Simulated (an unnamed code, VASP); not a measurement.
**Cross-check of SiTe2 between VASP and the unnamed code**

Aim: how closely do two programs agree when they are given the same cell, functional and k mesh? The cell is taken from a series of runs on this material, whose earlier steps may have relaxed, scaled, displaced or heated it; both programs get it as it stands.

Main program and level: unnamed code; plane waves, with VASP 6.6.1 beside it; PBEsol.

## 1. Set-up

The cell holds 3 atoms: 1 Si and 2 Te. Its edges and angles: a = 3.740 Å, b = 3.824 Å, c = 30.424 Å, α = 90.0°, β = 90.0°, γ = 119.3°. Vacuum lies along c.

As a file:

```cif
data_structure
_symmetry_space_group_name_H-M 'P 1'
_symmetry_Int_Tables_number 1
_cell_length_a 3.7396
_cell_length_b 3.8241
_cell_length_c 30.4240
_cell_angle_alpha 90.000
_cell_angle_beta 90.000
_cell_angle_gamma 119.272
_cell_volume 379.52
loop_
_atom_site_label
_atom_site_type_symbol
_atom_site_fract_x
_atom_site_fract_y
_atom_site_fract_z
_atom_site_occupancy
Si1 Si 0.00000 0.00000 0.32869 1
Te2 Te 0.33160 0.66321 0.38135 1
Te3 Te 0.66840 0.33679 0.27602 1
```

## 2. VASP: zone-centre phonons, PBEsol

Second derivatives magnify differences that forces hide, and they need a tight electronic threshold.

Lines of VASP's logs that name or quote its potential files are left out.

INCAR reads:

```
SYSTEM = SiTe2
PREC = Accurate
ENCUT = 500
EDIFF = 1E-08
NELM = 120
ISMEAR = 1
SIGMA = 0.2
LREAL = .FALSE.
ALGO = Normal
GGA = PS
NBANDS = 14
LORBIT = 11
LWAVE = .FALSE.
LCHARG = .FALSE.
ISIF = 2
IBRION = 8
LASPH = .TRUE.
GGA_COMPAT = .FALSE.
NELMDL = -8
KPAR = 2
```

POSCAR reads:

```
SiTe2
1.0
    3.7396058904      0.0000000000      0.0000000000
   -1.8698029452      3.3357515123      0.0000000000
    0.0000000000      0.0000000000     30.4240000000
Si Te
1 2
Direct
    0.0000000000      0.0000000000      0.3286878780
    0.3316025228      0.6632050456      0.3813536499
    0.6683974772      0.3367949544      0.2760221061
```

KPOINTS reads:

```
Automatic mesh
0
Gamma
15 15 1
0 0 0
```

The projector-augmented-wave data sets are Si and Te (PBE family, release 64).

Command:

```sh
> mpirun -np 2 vasp_std
```

Numbers of over 12 decimals in the logs are rounded to 6 here.

Log:

```text
[banner, memory and clock lines left out]
running    2 mpi-ranks, on    1 nodes
 distrk:  each k-point on    1 cores,    2 groups
 distr:  one band on    1 cores,    1 groups

 POSCAR found type information on POSCAR SiTe
 POSCAR found :  2 types and       3 ions
|                                                                             |
|               ----> ADVICE to this user running VASP <----                  |
|                                                                             |
|     You enforced a specific xc type in the INCAR file but a different       |
|     [... a line on the potential file left out ...]
|     I HOPE YOU KNOW WHAT YOU ARE DOING!                                     |
|                                                                             |

 LDA part: xc-table for (Slater+PW92), standard interpolation
 POSCAR, INCAR and KPOINTS ok, starting setup
 FFT: planning ... GRIDC
 FFT: planning ... GRID_SOFT
 FFT: planning ... GRID
 WAVECAR not read
 entering main loop
       N       E                     dE             d eps       ncg     rms          rms(c)
DAV:   1     0.103403888901E+03    0.10340E+03   -0.42507E+03  1792   0.728E+02
DAV:   2    -0.257431665660E+01   -0.10598E+03   -0.98236E+02  3086   0.125E+02
DAV:   3    -0.124428877367E+02   -0.98686E+01   -0.97063E+01  2410   0.477E+01
DAV:   4    -0.127454601879E+02   -0.30257E+00   -0.30127E+00  2444   0.103E+01
DAV:   5    -0.127560753059E+02   -0.10615E-01   -0.10614E-01  2900   0.206E+00
DAV:   6    -0.127562001830E+02   -0.12488E-03   -0.12488E-03  2624   0.193E-01
DAV:   7    -0.127562050319E+02   -0.48489E-05   -0.48493E-05  2936   0.338E-02
DAV:   8    -0.127562051380E+02   -0.10612E-06   -0.10590E-06  2718   0.383E-03    0.912E+00
DAV:   9    -0.126762595529E+02    0.79946E-01   -0.59705E-02  2416   0.161E+00    0.503E+00
DAV:  10    -0.126464644245E+02    0.29795E-01   -0.62552E-02  2416   0.142E+00    0.421E-01
DAV:  11    -0.126462361003E+02    0.22832E-03   -0.66963E-03  2362   0.509E-01    0.304E-01
DAV:  12    -0.126461367084E+02    0.99392E-04   -0.67948E-04  2828   0.155E-01    0.154E-01
DAV:  13    -0.126458852485E+02    0.25146E-03   -0.51432E-04  2368   0.126E-01    0.132E-01
DAV:  14    -0.126459761951E+02   -0.90947E-04   -0.59884E-05  2224   0.483E-02    0.357E-02
[...]
DAV:  22    -0.126462783622E+02   -0.52698E-05   -0.76787E-08  2236   0.892E-04    0.861E-04
DAV:  23    -0.126462800865E+02   -0.17242E-05   -0.45778E-08  2296   0.648E-04    0.268E-04
DAV:  24    -0.126462816742E+02   -0.15877E-05   -0.18663E-08  2152   0.397E-04    0.232E-04
DAV:  25    -0.126462821440E+02   -0.46978E-06   -0.12908E-09  1910   0.143E-04    0.205E-04
DAV:  26    -0.126462825713E+02   -0.42732E-06   -0.40189E-09  1774   0.189E-04    0.121E-04
DAV:  27    -0.126462826514E+02   -0.80153E-07    0.37046E-10  1850   0.675E-05    0.461E-05
DAV:  28    -0.126462826807E+02   -0.29246E-07    0.59990E-10  1586   0.373E-05    0.285E-05
DAV:  29    -0.126462826899E+02   -0.91816E-08    0.73249E-10  1706   0.233E-05
   1 F= -.12646283E+02 E0= -.12646659E+02  d E =0.112810E-02
 Linear response reoptimize wavefunctions to high precision
DAV:   1    -0.126462826911E+02   -0.12526E-08    0.75489E-10  1682   0.107E-05
DAV:   2    -0.126462826912E+02   -0.30013E-10    0.76096E-10  1790   0.513E-06
 Linear response DOF=           6
 Linear response progress:
  Degree of freedom:   1/  6
       N       E                     dE             d eps       ncg     rms          rms(c)
RMM:   1    -0.187978407463E-01   -0.18798E-01    0.13547E-02  4357   0.838E-01
RMM:   2    -0.164155751779E-01    0.23823E-02   -0.14104E-03  2888   0.212E-01    0.954E-02
RMM:   3    -0.164409482557E-01   -0.25373E-04   -0.66769E-05  2890   0.512E-02    0.539E-02
RMM:   4    -0.164993185743E-01   -0.58370E-04   -0.24273E-05  2888   0.265E-02    0.517E-03
RMM:   5    -0.164909191996E-01    0.83994E-05   -0.11719E-06  3104   0.681E-03    0.221E-03
RMM:   6    -0.164831046109E-01    0.78146E-05   -0.17795E-07  3125   0.215E-03    0.796E-04
RMM:   7    -0.164837698815E-01   -0.66527E-06   -0.14657E-08  3114   0.759E-04    0.262E-04
RMM:   8    -0.164843661472E-01   -0.59627E-06   -0.21278E-09  3217   0.215E-04    0.554E-05
RMM:   9    -0.164844490174E-01   -0.82870E-07   -0.10859E-09  3007   0.114E-04    0.355E-05
RMM:  10    -0.164844474210E-01    0.15964E-08   -0.14853E-09  3318   0.311E-05    0.454E-06
 first order change of Fermi-energy  -0.17604E-03
 force on displaced ion       1 direction 1 :  -4.187   0.000   0.000
 Linear response progress:
  Degree of freedom:   2/  6
       N       E                     dE             d eps       ncg     rms          rms(c)
RMM:   1    -0.192823594538E-01   -0.19282E-01    0.12875E-02  4437   0.848E-01
RMM:   2    -0.165954115102E-01    0.26869E-02   -0.14913E-03  2901   0.218E-01    0.974E-02
RMM:   3    -0.166179974193E-01   -0.22586E-04   -0.80401E-05  3023   0.536E-02    0.554E-02
RMM:   4    -0.166697202003E-01   -0.51723E-04   -0.24030E-05  3030   0.255E-02    0.106E-02
RMM:   5    -0.166711025638E-01   -0.13824E-05   -0.31085E-06  3063   0.844E-03    0.327E-03
RMM:   6    -0.166598764360E-01    0.11226E-04   -0.54416E-07  3151   0.368E-03    0.834E-04
RMM:   7    -0.166593758773E-01    0.50056E-06   -0.23939E-08  3190   0.983E-04    0.432E-04
[...]
RMM:  14    -0.166609338250E-01    0.30996E-08    0.72218E-09  3513   0.226E-05    0.236E-06
 first order change of Fermi-energy   0.83567E-03
 force on displaced ion       1 direction 2 :   0.000  -3.725  -0.383
 Linear response progress:
  Degree of freedom:   3/  6
       N       E                     dE             d eps       ncg     rms          rms(c)
RMM:   1    -0.340931855200E-01   -0.34093E-01    0.37345E-02  4732   0.966E-01
RMM:   2    -0.297332502952E-01    0.43599E-02   -0.25879E-03  2886   0.301E-01    0.159E-01
RMM:   3    -0.296165771827E-01    0.11667E-03   -0.20990E-04  3158   0.786E-02    0.809E-02
RMM:   4    -0.295704211181E-01    0.46156E-04   -0.65336E-05  2964   0.386E-02    0.285E-02
RMM:   5    -0.295632644863E-01    0.71566E-05   -0.91718E-06  3142   0.140E-02    0.862E-03
RMM:   6    -0.295688685373E-01   -0.56041E-05   -0.65608E-07  3131   0.480E-03    0.349E-03
RMM:   7    -0.295737277395E-01   -0.48592E-05   -0.21994E-07  3196   0.223E-03    0.334E-04
RMM:   8    -0.295734353865E-01    0.29235E-06   -0.17877E-08  3288   0.595E-04    0.274E-04
RMM:   9    -0.295731368178E-01    0.29857E-06   -0.25556E-08  3346   0.553E-04    0.916E-05
RMM:  10    -0.295733044224E-01   -0.16760E-06   -0.38638E-09  3361   0.113E-04    0.463E-05
RMM:  11    -0.295734055977E-01   -0.10118E-06   -0.41774E-09  3361   0.255E-04    0.221E-05
RMM:  12    -0.295733868794E-01    0.18718E-07    0.26789E-08  3549   0.135E-04    0.148E-05
RMM:  13    -0.295733375290E-01    0.49350E-07    0.24092E-08  3498   0.103E-04    0.105E-05
RMM:  14    -0.295733532890E-01   -0.15760E-07    0.38580E-08  3394   0.211E-05    0.498E-06
RMM:  15    -0.295733480058E-01    0.52832E-08    0.66602E-09  3540   0.298E-05    0.585E-06
 first order change of Fermi-energy  -0.37098E-03
 force on displaced ion       1 direction 3 :  -0.000  -0.383  -8.765
 Linear response progress:
  Degree of freedom:   4/  6
       N       E                     dE             d eps       ncg     rms          rms(c)
RMM:   1    -0.410157023819E-01   -0.41016E-01    0.34907E-02  7627   0.104E+00
RMM:   2    -0.406268812137E-01    0.38882E-03   -0.20800E-03  5128   0.281E-01    0.715E-02
RMM:   3    -0.406870479564E-01   -0.60167E-04   -0.13130E-04  5128   0.687E-02    0.511E-02
RMM:   4    -0.407584893128E-01   -0.71441E-04   -0.20712E-05  5294   0.280E-02    0.147E-02
RMM:   5    -0.407844543212E-01   -0.25965E-04   -0.13930E-06  5491   0.903E-03    0.359E-03
RMM:   6    -0.407793635113E-01    0.50908E-05   -0.11034E-07  5594   0.264E-03    0.544E-04
RMM:   7    -0.407783969744E-01    0.96654E-06    0.73394E-09  5811   0.769E-04    0.246E-04
RMM:   8    -0.407788636543E-01   -0.46668E-06    0.56210E-09  5695   0.303E-04    0.675E-05
RMM:   9    -0.407790202105E-01   -0.15656E-06    0.35026E-09  5861   0.110E-04    0.250E-05
RMM:  10    -0.407789797840E-01    0.40427E-07    0.85731E-09  5735   0.482E-05    0.678E-06
RMM:  11    -0.407789977249E-01   -0.17941E-07   -0.43709E-09  5887   0.192E-05    0.433E-06
RMM:  12    -0.407790087262E-01   -0.11001E-07    0.27151E-09  5769   0.835E-06    0.906E-07
RMM:  13    -0.407790118778E-01   -0.31517E-08    0.96372E-10  5038   0.453E-06    0.283E-07
 first order change of Fermi-energy  -0.10002E-03
 force on displaced ion       2 direction 1 :  -2.465   0.006  -0.004
 Linear response progress:
  Degree of freedom:   5/  6
       N       E                     dE             d eps       ncg     rms          rms(c)
RMM:   1    -0.418608370997E-01   -0.41861E-01    0.35897E-02  4351   0.105E+00
RMM:   2    -0.413347251733E-01    0.52611E-03   -0.21139E-03  2928   0.283E-01    0.714E-02
RMM:   3    -0.413924813663E-01   -0.57756E-04   -0.13616E-04  2940   0.701E-02    0.512E-02
RMM:   4    -0.414559854466E-01   -0.63504E-04   -0.21734E-05  3009   0.279E-02    0.162E-02
RMM:   5    -0.414853619455E-01   -0.29376E-04   -0.30267E-06  3100   0.102E-02    0.386E-03
RMM:   6    -0.414812946860E-01    0.40673E-05   -0.51724E-07  3109   0.335E-03    0.212E-03
RMM:   7    -0.414785431257E-01    0.27516E-05   -0.60892E-08  3213   0.132E-03    0.435E-04
RMM:   8    -0.414783036032E-01    0.23952E-06   -0.54671E-09  3275   0.413E-04    0.179E-04
RMM:   9    -0.414785713111E-01   -0.26771E-06   -0.20017E-09  3239   0.171E-04    0.402E-05
RMM:  10    -0.414785930891E-01   -0.21778E-07    0.22364E-09  3306   0.703E-05    0.148E-05
RMM:  11    -0.414785898507E-01    0.32384E-08   -0.10329E-09  3331   0.514E-05    0.104E-05
 first order change of Fermi-energy  -0.66720E-01
 force on displaced ion       2 direction 2 :   0.000  -2.570  -0.037
 Linear response progress:
  Degree of freedom:   6/  6
       N       E                     dE             d eps       ncg     rms          rms(c)
RMM:   1    -0.804825453611E-01   -0.80483E-01    0.45269E-02  4358   0.111E+00
RMM:   2    -0.789251352906E-01    0.15574E-02   -0.27203E-03  2916   0.317E-01    0.958E-02
RMM:   3    -0.788081865170E-01    0.11695E-03   -0.22900E-04  3070   0.834E-02    0.710E-02
RMM:   4    -0.787442743666E-01    0.63912E-04   -0.41360E-05  3011   0.318E-02    0.385E-02
RMM:   5    -0.787165867601E-01    0.27688E-04   -0.18612E-05  3123   0.212E-02    0.109E-02
RMM:   6    -0.787194126240E-01   -0.28259E-05   -0.13526E-06  3115   0.620E-03    0.797E-03
RMM:   7    -0.787228682279E-01   -0.34556E-05   -0.29182E-07  3218   0.285E-03    0.140E-03
RMM:   8    -0.787237624825E-01   -0.89425E-06   -0.25996E-08  3181   0.962E-04    0.128E-03
RMM:   9    -0.787273847498E-01   -0.36223E-05   -0.14565E-07  3349   0.126E-03    0.647E-04
RMM:  10    -0.787275174279E-01   -0.13268E-06    0.32479E-09  3333   0.248E-04    0.294E-04
RMM:  11    -0.787301284530E-01   -0.26110E-05   -0.54976E-08  3339   0.676E-04    0.271E-04
RMM:  12    -0.787305985548E-01   -0.47010E-06    0.24726E-08  3526   0.232E-04    0.198E-04
RMM:  13    -0.787307113417E-01   -0.11279E-06   -0.11990E-09  3546   0.297E-04    0.342E-05
RMM:  14    -0.787308004638E-01   -0.89122E-07    0.12396E-08  3596   0.127E-04    0.544E-05
RMM:  15    -0.787308271234E-01   -0.26660E-07   -0.23573E-08  3548   0.117E-04    0.390E-05
RMM:  16    -0.787308504726E-01   -0.23349E-07   -0.20537E-08  3571   0.436E-05    0.168E-05
RMM:  17    -0.787308919306E-01   -0.41458E-07   -0.29422E-08  3520   0.439E-05    0.893E-06
RMM:  18    -0.787308989259E-01   -0.69953E-08   -0.33643E-08  3404   0.156E-05    0.813E-06
 first order change of Fermi-energy   0.10227E+01
 force on displaced ion       2 direction 3 :   0.000  -0.018  -7.213
 Linear response finished
```

Hardware: 2 MPI ranks of AMD EPYC 7R43 (Zen 3), shared host.

From OUTCAR (step 2):

```text
ion  position               nearest neighbor table
   1  0.000  0.000  0.329-   3 2.71   3 2.71   2 2.71   2 2.71   3 2.73   2 2.73
   2  0.332  0.663  0.381-   1 2.71   1 2.71   1 2.73
   3  0.668  0.337  0.276-   1 2.71   1 2.71   1 2.73

  LATTYP: Found a base centered orthorhombic cell.
 ALAT       =     3.7396058904
 B/A-ratio  =     1.7840123318
 C/A-ratio  =     8.1356166643

 Subroutine GETGRP returns: Found  4 space group operations
 (whereof  2 operations were pure point group operations)

The static configuration has the point symmetry C_1h.
 The point group associated with its full space group is C_2h.

 Found     64 irreducible k-points:

   k-points           NKPTS =     64   k-points in BZ     NKDIM =     64   number of bands    NBANDS=     14

   dimension x,y,z NGX =    28 NGY =   28 NGZ =  224
   dimension x,y,z NGXF=    56 NGYF=   56 NGZF=  448

   ENCUT  =  500.0 eV  36.75 Ry    6.06 a.u.   6.82  6.97 55.47*2*pi/ulx,y,z

   NELECT =      16.0000    total number of electrons

 k-points in reciprocal lattice and weights: Automatic mesh
   0.00000000  0.00000000  0.00000000       0.004
   0.06666667 -0.00000000  0.00000000       0.018
   0.13333333 -0.00000000  0.00000000       0.018
   0.20000000 -0.00000000  0.00000000       0.018
   0.26666667 -0.00000000  0.00000000       0.018
   0.33333333 -0.00000000  0.00000000       0.018
   0.40000000 -0.00000000  0.00000000       0.018
   0.46666667 -0.00000000  0.00000000       0.018
   0.00000000  0.06666667  0.00000000       0.009
[...]
0.00000000  0.46666667  0.00000000       0.009
   0.06666667  0.46666667  0.00000000       0.009

 average (electrostatic) potential at core
       1 -92.3708       2 -96.5402       3 -96.5402

  Total       -0.8927263     -1.0575766      0.1010863      0.0000000     -0.0050614      0.0000000
  in kB       -3.7687129     -4.4646413      0.4267438      0.0000000     -0.0213672      0.0000000
  external PRESSURE =      -2.6022035 kB  Pullay stress =       0.0000000 kB

  energy-cutoff  :      500.00
  volume of cell :      379.52
      direct lattice vectors                 reciprocal lattice vectors
     3.739605890  0.000000000  0.000000000     0.267407858  0.149891261  0.000000000
    -1.869802945  3.335751512  0.000000000     0.000000000  0.299782522  0.000000000
     0.000000000  0.000000000 30.424000000     0.000000000  0.000000000  0.032868788

 POSITION                                       TOTAL-FORCE (eV/Angst)
 -----------------------------------------------------------------------------------
      0.00000      0.00000     10.00000         0.000000      0.000000      0.000000
     -0.00000      2.21229     11.60230         0.000000     -0.001722      0.032760
      1.86980      1.12346      8.39770         0.000000      0.001722     -0.032760
 -----------------------------------------------------------------------------------
    total drift:                               -0.000000     -0.000001     -0.000008

 Eigenvectors and eigenvalues of the dynamical matrix
 ----------------------------------------------------

   1 f  =    9.216697 THz    57.910215 2PiTHz  307.435919 cm-1    38.117179 meV
             X         Y         Z           dx          dy          dz
      0.000000  0.000000 10.000000    -0.000000    0.071651    0.946425
     -0.000000  2.212287 11.602303     0.000000   -0.017249   -0.221981
      1.869803  1.123464  8.397697     0.000000   -0.017249   -0.221981

   2 f  =    6.359625 THz    39.958699 2PiTHz  212.134239 cm-1    26.301282 meV
             X         Y         Z           dx          dy          dz
      0.000000  0.000000 10.000000    -0.949102   -0.000000   -0.000000
     -0.000000  2.212287 11.602303     0.222717   -0.000000   -0.000000
      1.869803  1.123464  8.397697     0.222717    0.000000    0.000000

   3 f  =    5.974702 THz    37.540157 2PiTHz  199.294592 cm-1    24.709369 meV
             X         Y         Z           dx          dy          dz
      0.000000  0.000000 10.000000    -0.000000    0.946556   -0.071815
     -0.000000  2.212287 11.602303     0.000000   -0.221701    0.016899
      1.869803  1.123464  8.397697    -0.000000   -0.221701    0.016899

   4 f  =    4.386810 THz    27.563141 2PiTHz  146.328233 cm-1    18.142380 meV
             X         Y         Z           dx          dy          dz
      0.000000  0.000000 10.000000     0.000000    0.000000    0.000000
     -0.000000  2.212287 11.602303    -0.000000    0.015129   -0.706945
      1.869803  1.123464  8.397697     0.000000   -0.015129    0.706945

   5 f  =    2.506226 THz    15.747081 2PiTHz   83.598696 cm-1    10.364913 meV
             X         Y         Z           dx          dy          dz
      0.000000  0.000000 10.000000    -0.000000    0.000000   -0.000000
     -0.000000  2.212287 11.602303     0.000000    0.706945    0.015129
      1.869803  1.123464  8.397697    -0.000000   -0.706945   -0.015129

   6 f  =    2.330228 THz    14.641252 2PiTHz   77.728028 cm-1     9.637043 meV
             X         Y         Z           dx          dy          dz
      0.000000  0.000000 10.000000    -0.000000    0.000000   -0.000000
     -0.000000  2.212287 11.602303    -0.707107    0.000000   -0.000000
      1.869803  1.123464  8.397697     0.707107   -0.000000   -0.000000

   7 f/i=    0.000522 THz     0.003281 2PiTHz    0.017420 cm-1     0.002160 meV
             X         Y         Z           dx          dy          dz
      0.000000  0.000000 10.000000     0.000000   -0.005441   -0.314799
     -0.000000  2.212287 11.602303     0.000000   -0.011777   -0.671042
      1.869803  1.123464  8.397697     0.000000   -0.011777   -0.671042

   8 f/i=    0.000696 THz     0.004373 2PiTHz    0.023218 cm-1     0.002879 meV
             X         Y         Z           dx          dy          dz
      0.000000  0.000000 10.000000     0.314970    0.000000    0.000000
     -0.000000  2.212287 11.602303     0.671116    0.000000    0.000000
      1.869803  1.123464  8.397697     0.671116    0.000000    0.000000

   9 f/i=    0.006099 THz     0.038321 2PiTHz    0.203442 cm-1     0.025224 meV
             X         Y         Z           dx          dy          dz
      0.000000  0.000000 10.000000     0.000000   -0.314433    0.004923
     -0.000000  2.212287 11.602303     0.000000   -0.671128    0.011899
      1.869803  1.123464  8.397697     0.000000   -0.671128    0.011899

 ELASTIC MODULI CONTR FROM IONIC RELAXATION (kBar)
 Direction    XX          YY          ZZ          XY          YZ          ZX
 --------------------------------------------------------------------------------
 XX         -19.7462    -13.8501    -57.0083     -0.0000     12.9109      0.0000
 YY         -13.8501    -22.0185    -65.3652     -0.0000     -7.4918      0.0000
 ZZ         -57.0083    -65.3652   -216.9350     -0.0000      3.1417      0.0000
 XY          -0.0000     -0.0000     -0.0000     -3.2606      0.0000     15.6290
 YZ          12.9109     -7.4918      3.1417      0.0000    -30.6965     -0.0000
 ZX           0.0000      0.0000      0.0000     15.6290     -0.0000    -74.9144
 --------------------------------------------------------------------------------
```

(Part 1 of 2 ends here.)

[Lines on the potential files, build, host, timing and source positions are cut from VASP's logs without a mark.]

[Logs are printed without paths, hosts, clocks, repeated set-up lines and the standing remarks that a program may print on its own settings, such as how far it seeks lower states.]

[Hosts, paths, dates, database ids (printed as entryN), source tags and the programs' standing remarks are cut or masked in the printed files.]

[VASP runs that did not converge can be left out without a line of their own.]
